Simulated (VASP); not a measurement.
All values below come from PBE GGA, VASP's PBE PAW potentials (set 64) (plane waves; VASP).

Input for VASP

### KPOINTS
```
K-points
0
Gamma
 6 6 6
0 0 0
```

POSCAR:
```
KMgF3
1
    3.8922024619    -0.0000000000     0.0000000000
    0.0000000000     3.8922024619     0.0000000000
   -0.0000000000    -0.0000000000     3.8922024619
K Mg F
1 1 3
Direct
  0.0000000000   0.0000000000   0.0000000000
  0.5000000000   0.5000000000   0.5000000000
  0.5000000000   0.0000000000   0.5000000000
  0.0000000000   0.5000000000   0.5000000000
  0.5000000000   0.5000000000   0.0000000000
```

**INCAR**
```
ALGO = Normal
EDIFF = 1E-6
EDIFFG = -0.02
ENCUT = 620
GGA = PE
IBRION = 2
ISIF = 3
ISMEAR = 0
LASPH = .TRUE.
LCHARG = .FALSE.
LREAL = .FALSE.
LWAVE = .FALSE.
NELM = 100
NSW = 40
PREC = Accurate
PSTRESS = 100
SIGMA = 0.05
SYSTEM = KMgF3
```

POTCAR, in this order: K_sv Mg F (PBE.64 set). Program: vasp_std.

Problem. Estimate the energy per atom (σ→0, without the PV term), band gap (on the k-mesh).

Solution. 
```json
{
  "energy per atom (σ→0)": "-4847 meV/atom",
  "band gap (on the k-mesh)": "7.87 eV"
}
```

OSZICAR:
```
...
DAV:   7    -0.242349080004E+02    0.48458E-02   -0.29298E-01  1056   0.374E+00    0.263E+00
DAV:   8    -0.242364986515E+02   -0.15907E-02   -0.73989E-02   936   0.297E+00    0.321E-01
DAV:   9    -0.242357196845E+02    0.77897E-03   -0.17093E-02   988   0.990E-01    0.120E-01
DAV:  10    -0.242360564515E+02   -0.33677E-03   -0.14002E-03  1060   0.306E-01    0.635E-02
DAV:  11    -0.242360761443E+02   -0.19693E-04   -0.16126E-04   964   0.976E-02    0.258E-02
DAV:  12    -0.242360598138E+02    0.16330E-04   -0.88950E-05   932   0.698E-02    0.309E-03
DAV:  13    -0.242360601928E+02   -0.37896E-06   -0.28521E-06   748   0.139E-02
   1 F= -.20555824E+02 E0= -.20555824E+02  d E =-.205558E+02
```

The compound is KMgF3 in the cubic perovskite structure. It was relaxed first under an external pressure of 10 GPa. With PSTRESS set, F and E0 in the last line of OSZICAR include the PV term, so they are enthalpies; the energy per atom leaves that term out.
